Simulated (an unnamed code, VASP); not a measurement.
# ZnB2S4: VASP beside the unnamed code, part 2 of 3

One calculation is typed for both programs; each brings its own data sets. How far apart do they land? The cell is generated by rule, not measured, and may not be a known phase. The cell is taken from a series of runs on this material, whose earlier steps may have relaxed, scaled, displaced or heated it; both programs get it as it stands.

VASP 6.6.1 and the unnamed code.

So far: Set-up; the unnamed code: zone-centre phonons, LDA.

## 3. VASP: zone-centre phonons, LDA

Level of this step: LDA; plane waves and PAW (Zn, B, S); invented cell (VASP).

The same cell, functional (in two slightly different forms) and mesh now go to VASP, with its own data sets.

Lines of VASP's logs that name or quote its potential files are left out.

Input file INCAR:

```
SYSTEM = ZnB2S4
PREC = Accurate
ENCUT = 500
EDIFF = 1E-08
NELM = 120
ISMEAR = 0
SIGMA = 0.01
LREAL = .FALSE.
ALGO = Normal
GGA = PW92
NBANDS = 28
LORBIT = 11
LWAVE = .FALSE.
LCHARG = .FALSE.
ISIF = 2
IBRION = 8
LASPH = .TRUE.
GGA_COMPAT = .FALSE.
EFERMI = MIDGAP
KPAR = 2
```

Input file POSCAR:

```
ZnB2S4
1.0
   -2.4622124214      2.4622124214      4.2947311432
    2.4622124214     -2.4622124214      4.2947311432
    2.4622124214      2.4622124214     -4.2947311432
Zn B S
1 2 4
Direct
    0.2500000000      0.7500000000      0.5000000000
    0.0000000000      0.0000000000      0.0000000000
    0.7500000000      0.2500000000      0.5000000000
    0.3800840895      0.3179034104      0.4684729424
    0.6820965896      0.1505695321      0.0621806792
    0.8494304679      0.9116111471      0.5315270576
    0.0883888529      0.6199159105      0.9378193208
```

Input file KPOINTS:

```
Automatic mesh
0
Gamma
8 8 8
0 0 0
```

PAW data sets: Zn, B and S (LDA family, release 64).

Started as:

```console
$ mpirun -np 2 vasp_std
```

Log:

```text
[banner, memory and clock lines left out]
running    2 mpi-ranks, on    1 nodes
 distrk:  each k-point on    1 cores,    2 groups
 distr:  one band on    1 cores,    1 groups

 POSCAR found type information on POSCAR ZnB S
 POSCAR found :  3 types and       7 ions
|                                                                             |
|               ----> ADVICE to this user running VASP <----                  |
|                                                                             |
|     You enforced a specific xc type in the INCAR file but a different       |
|     [... a line on the potential file left out ...]
|     I HOPE YOU KNOW WHAT YOU ARE DOING!                                     |
|                                                                             |

 LDA part: xc-table for (Slater(with rela. corr.)+PW92), standard interpolation
 POSCAR, INCAR and KPOINTS ok, starting setup
 FFT: planning ... GRIDC
 FFT: planning ... GRID_SOFT
 FFT: planning ... GRID
 WAVECAR not read
 entering main loop
       N       E                     dE             d eps       ncg     rms          rms(c)
DAV:   1     0.287110566864E+03    0.28711E+03   -0.18850E+04  4368   0.150E+03
DAV:   2    -0.847807593368E+01   -0.29559E+03   -0.28307E+03  4828   0.331E+02
DAV:   3    -0.399500567059E+02   -0.31472E+02   -0.31068E+02  5372   0.109E+02
DAV:   4    -0.408008940315E+02   -0.85084E+00   -0.84794E+00  5812   0.181E+01
DAV:   5    -0.408145958738E+02   -0.13702E-01   -0.13691E-01  5656   0.248E+00    0.198E+01
DAV:   6    -0.395753703740E+02    0.12392E+01   -0.22959E+00  6492   0.529E+01    0.120E+01
DAV:   7    -0.394401580293E+02    0.13521E+00   -0.24387E+00  5592   0.909E+00    0.354E+00
DAV:   8    -0.394261558397E+02    0.14002E-01   -0.82671E-02  5536   0.203E+00    0.143E+00
DAV:   9    -0.394213444489E+02    0.48114E-02   -0.19345E-02  5652   0.885E-01    0.301E-01
DAV:  10    -0.394211055418E+02    0.23891E-03   -0.33864E-03  5452   0.400E-01    0.114E-01
DAV:  11    -0.394210946671E+02    0.10875E-04   -0.23900E-04  6236   0.188E-01    0.707E-02
DAV:  12    -0.394210989040E+02   -0.42369E-05   -0.41843E-05  5756   0.559E-02    0.264E-02
DAV:  13    -0.394210978725E+02    0.10316E-05   -0.67067E-06  5620   0.200E-02    0.657E-03
DAV:  14    -0.394210978615E+02    0.10944E-07   -0.11733E-06  6184   0.198E-02    0.435E-03
DAV:  15    -0.394210978485E+02    0.13012E-07   -0.31548E-07  6212   0.125E-02    0.118E-03
DAV:  16    -0.394210978475E+02    0.96406E-09   -0.42219E-08  5336   0.415E-03
   1 F= -.39421098E+02 E0= -.39421098E+02  d E =0.000000E+00
 Linear response reoptimize wavefunctions to high precision
DAV:   1    -0.394210978487E+02   -0.11596E-08   -0.10198E-08  4456   0.552E-04
DAV:   2    -0.394210978486E+02    0.50932E-10   -0.26365E-10  3032   0.102E-04
 Linear response DOF=           9
 Linear response progress:
  Degree of freedom:   1/  9
       N       E                     dE             d eps       ncg     rms          rms(c)
RMM:   1    -0.217133231446E+00   -0.21713E+00   -0.52759E-03 21798   0.183E+00
RMM:   2    -0.213517678551E+00    0.36156E-02   -0.47495E-03 22741   0.435E-01    0.163E-01
RMM:   3    -0.213356754052E+00    0.16092E-03   -0.24666E-04 26679   0.783E-02    0.921E-02
RMM:   4    -0.213149892150E+00    0.20686E-03   -0.33793E-05 26966   0.292E-02    0.139E-02
RMM:   5    -0.213132610306E+00    0.17282E-04   -0.20460E-06 27353   0.684E-03    0.323E-03
RMM:   6    -0.213139180534E+00   -0.65702E-05   -0.60358E-07 27269   0.270E-03    0.647E-04
RMM:   7    -0.213141054264E+00   -0.18737E-05   -0.17521E-07 27262   0.953E-04    0.265E-04
RMM:   8    -0.213141678980E+00   -0.62472E-06   -0.84905E-08 27401   0.402E-04    0.699E-05
RMM:   9    -0.213141520740E+00    0.15824E-06   -0.30677E-08 27756   0.184E-04    0.308E-05
RMM:  10    -0.213141481660E+00    0.39080E-07   -0.22062E-08 28176   0.102E-04    0.847E-06
RMM:  11    -0.213141454905E+00    0.26755E-07   -0.19403E-08 28544   0.645E-05    0.351E-06
RMM:  12    -0.213141460115E+00   -0.52103E-08   -0.36902E-09 28442   0.467E-05    0.217E-06
 first order change of Fermi-energy   0.17540E-05
 force on displaced ion       1 direction 1 :  -8.581   0.000  -0.000
 Linear response progress:
  Degree of freedom:   2/  9
       N       E                     dE             d eps       ncg     rms          rms(c)
RMM:   1    -0.216151122372E+00   -0.21615E+00    0.62580E-03 12509   0.189E+00
RMM:   2    -0.213016485038E+00    0.31346E-02   -0.38968E-03 13195   0.410E-01    0.146E-01
RMM:   3    -0.212863208034E+00    0.15328E-03   -0.23034E-04 15351   0.753E-02    0.814E-02
RMM:   4    -0.212682639605E+00    0.18057E-03   -0.34693E-05 15435   0.290E-02    0.153E-02
RMM:   5    -0.212659881058E+00    0.22759E-04   -0.15499E-06 15641   0.709E-03    0.295E-03
[...]
RMM:   2    -0.427448607262E-01    0.72466E-02   -0.45953E-03 25592   0.385E-01    0.278E-01
RMM:   3    -0.426772626519E-01    0.67598E-04   -0.55805E-04 26186   0.105E-01    0.139E-01
RMM:   4    -0.428960195675E-01   -0.21876E-03   -0.30191E-04 26230   0.703E-02    0.251E-02
RMM:   5    -0.429003612952E-01   -0.43417E-05   -0.21584E-05 26957   0.223E-02    0.542E-03
RMM:   6    -0.429000378340E-01    0.32346E-06   -0.11416E-06 27240   0.514E-03    0.399E-03
[...]
RMM:   6    -0.424425313210E-01   -0.66322E-06   -0.15613E-06 27298   0.501E-03    0.375E-03
RMM:   7    -0.424390790974E-01    0.34522E-05   -0.62153E-07 27295   0.220E-03    0.663E-04
RMM:   8    -0.424396555046E-01   -0.57641E-06   -0.84098E-08 27263   0.769E-04    0.201E-04
RMM:   9    -0.424399169106E-01   -0.26141E-06   -0.86221E-08 27551   0.302E-04    0.724E-05
RMM:  10    -0.424397976320E-01    0.11928E-06    0.10421E-08 27631   0.125E-04    0.314E-05
RMM:  11    -0.424398759812E-01   -0.78349E-07   -0.31288E-08 28090   0.642E-05    0.829E-06
RMM:  12    -0.424398821997E-01   -0.62185E-08   -0.91959E-10 28856   0.395E-05    0.391E-06
 first order change of Fermi-energy  -0.22141E-05
 force on displaced ion       3 direction 1 : -14.248  -0.000   0.000
 Linear response progress:
  Degree of freedom:   6/  9
       N       E                     dE             d eps       ncg     rms          rms(c)
RMM:   1    -0.497129583853E-01   -0.49713E-01    0.25520E-02 23087   0.115E+00
RMM:   2    -0.426545370311E-01    0.70584E-02   -0.45911E-03 14736   0.396E-01    0.278E-01
RMM:   3    -0.425791416361E-01    0.75395E-04   -0.57215E-04 15128   0.110E-01    0.142E-01
RMM:   4    -0.427900224747E-01   -0.21088E-03   -0.31892E-04 15119   0.738E-02    0.240E-02
RMM:   5    -0.427896771386E-01    0.34534E-06   -0.26226E-05 15498   0.235E-02    0.499E-03
RMM:   6    -0.427893730551E-01    0.30408E-06   -0.14742E-06 15736   0.557E-03    0.355E-03
RMM:   7    -0.427845327975E-01    0.48403E-05   -0.19699E-08 15717   0.234E-03    0.713E-04
RMM:   8    -0.427857772193E-01   -0.12444E-05    0.30447E-07 15772   0.827E-04    0.239E-04
RMM:   9    -0.427859203261E-01   -0.14311E-06    0.45197E-07 15938   0.357E-04    0.910E-05
RMM:  10    -0.427857463873E-01    0.17394E-06    0.44370E-07 15848   0.146E-04    0.311E-05
RMM:  11    -0.427858189642E-01   -0.72577E-07    0.43182E-07 16195   0.719E-05    0.751E-06
RMM:  12    -0.427858313323E-01   -0.12368E-07    0.48859E-07 16671   0.421E-05    0.380E-06
RMM:  13    -0.427858307604E-01    0.57189E-09    0.48197E-07 16651   0.315E-05    0.138E-06
RMM:  14    -0.427858292968E-01    0.14636E-08    0.47861E-07 15339   0.277E-05    0.833E-07
RMM:  15    -0.427858290791E-01    0.21772E-09    0.48020E-07 15070   0.265E-05    0.186E-07
RMM:  16    -0.427858292550E-01   -0.17584E-09    0.47708E-07 14628   0.260E-05    0.354E-08
 first order change of Fermi-energy   0.74377E+00
 force on displaced ion       3 direction 3 :  -0.000  -0.000 -15.097
 Linear response progress:
  Degree of freedom:   7/  9
       N       E                     dE             d eps       ncg     rms          rms(c)
RMM:   1    -0.119194025185E+00   -0.11919E+00   -0.71545E-03 36720   0.183E+00
RMM:   2    -0.110893083129E+00    0.83009E-02   -0.72465E-03 25350   0.549E-01    0.191E-01
RMM:   3    -0.111017486601E+00   -0.12440E-03   -0.54420E-04 26386   0.129E-01    0.937E-02
RMM:   4    -0.111196223829E+00   -0.17874E-03   -0.10094E-04 25447   0.526E-02    0.269E-02
RMM:   5    -0.111238550209E+00   -0.42326E-04   -0.14454E-05 27054   0.184E-02    0.803E-03
RMM:   6    -0.111236924625E+00    0.16256E-05   -0.25149E-06 27361   0.558E-03    0.483E-03
RMM:   7    -0.111240949768E+00   -0.40251E-05   -0.70989E-07 26665   0.257E-03    0.930E-04
RMM:   8    -0.111242235492E+00   -0.12857E-05   -0.70301E-08 26680   0.104E-03    0.460E-04
RMM:   9    -0.111242980074E+00   -0.74458E-06    0.59545E-08 27715   0.413E-04    0.808E-05
RMM:  10    -0.111242956057E+00    0.24017E-07    0.11787E-07 26530   0.189E-04    0.350E-05
RMM:  11    -0.111242956661E+00   -0.60372E-09    0.68050E-08 28372   0.101E-04    0.996E-06
 first order change of Fermi-energy   0.18854E+00
 force on displaced ion       4 direction 1 : -15.161   2.251  -1.846
 Linear response progress:
  Degree of freedom:   8/  9
       N       E                     dE             d eps       ncg     rms          rms(c)
RMM:   1    -0.120217649453E+00   -0.12022E+00    0.14172E-02 36719   0.187E+00
RMM:   2    -0.112678059055E+00    0.75396E-02   -0.67547E-03 25326   0.513E-01    0.227E-01
RMM:   3    -0.112814137721E+00   -0.13608E-03   -0.90452E-04 26178   0.145E-01    0.107E-01
RMM:   4    -0.113057379340E+00   -0.24324E-03   -0.15094E-04 26458   0.526E-02    0.364E-02
RMM:   5    -0.113131353291E+00   -0.73974E-04   -0.13912E-05 26928   0.179E-02    0.855E-03
RMM:   6    -0.113145025269E+00   -0.13672E-04   -0.20382E-06 27266   0.614E-03    0.432E-03
RMM:   7    -0.113141658093E+00    0.33672E-05   -0.51404E-07 27228   0.270E-03    0.104E-03
RMM:   8    -0.113145149834E+00   -0.34917E-05   -0.88731E-08 26853   0.106E-03    0.221E-04
RMM:   9    -0.113146546431E+00   -0.13966E-05    0.14424E-08 27016   0.495E-04    0.723E-05
RMM:  10    -0.113146516219E+00    0.30212E-07    0.11109E-07 27708   0.201E-04    0.403E-05
RMM:  11    -0.113146603408E+00   -0.87189E-07    0.70722E-08 27370   0.102E-04    0.168E-05
RMM:  12    -0.113146560666E+00    0.42742E-07    0.89841E-08 28704   0.642E-05    0.599E-06
RMM:  13    -0.113146571554E+00   -0.10888E-07    0.47453E-08 29842   0.485E-05    0.125E-06
RMM:  14    -0.113146574725E+00   -0.31711E-08    0.58980E-08 29156   0.426E-05    0.758E-07
 first order change of Fermi-energy   0.23017E+00
 force on displaced ion       4 direction 2 :   2.249 -14.140  -3.814
 Linear response progress:
  Degree of freedom:   9/  9
       N       E                     dE             d eps       ncg     rms          rms(c)
RMM:   1    -0.119774475692E+00   -0.11977E+00    0.35272E-03 36774   0.181E+00
RMM:   2    -0.112823777930E+00    0.69507E-02   -0.63249E-03 25273   0.490E-01    0.196E-01
RMM:   3    -0.112993615904E+00   -0.16984E-03   -0.68634E-04 26174   0.132E-01    0.959E-02
RMM:   4    -0.113221516356E+00   -0.22790E-03   -0.11810E-04 26497   0.472E-02    0.325E-02
RMM:   5    -0.113291919629E+00   -0.70403E-04   -0.11257E-05 26736   0.169E-02    0.891E-03
RMM:   6    -0.113301103488E+00   -0.91839E-05   -0.18137E-06 26067   0.630E-03    0.428E-03
RMM:   7    -0.113299039462E+00    0.20640E-05   -0.58669E-07 26904   0.285E-03    0.132E-03
RMM:   8    -0.113301307894E+00   -0.22684E-05   -0.83010E-08 26509   0.120E-03    0.273E-04
RMM:   9    -0.113302500789E+00   -0.11929E-05    0.25563E-08 27558   0.474E-04    0.695E-05
RMM:  10    -0.113302491600E+00    0.91889E-08    0.57952E-08 27716   0.192E-04    0.460E-05
 first order change of Fermi-energy  -0.12352E+01
 force on displaced ion       4 direction 3 :  -1.848  -3.812 -12.455
 Linear response finished
```

Hardware: 2 MPI ranks of Intel Xeon 6975P-C (Granite Rapids), shared host.

[end of part 2 of 3]

[Lines on the potential files, build, host, timing and source positions are cut from VASP's logs without a mark.]

[Logs are printed without paths, hosts, clocks, repeated set-up lines and the standing remarks that a program may print on its own settings, such as how far it seeks lower states.]

[Hosts, paths, dates, database ids (printed as entryN), source tags and the programs' standing remarks are cut or masked in the printed files.]

[VASP runs that did not converge can be left out without a line of their own.]
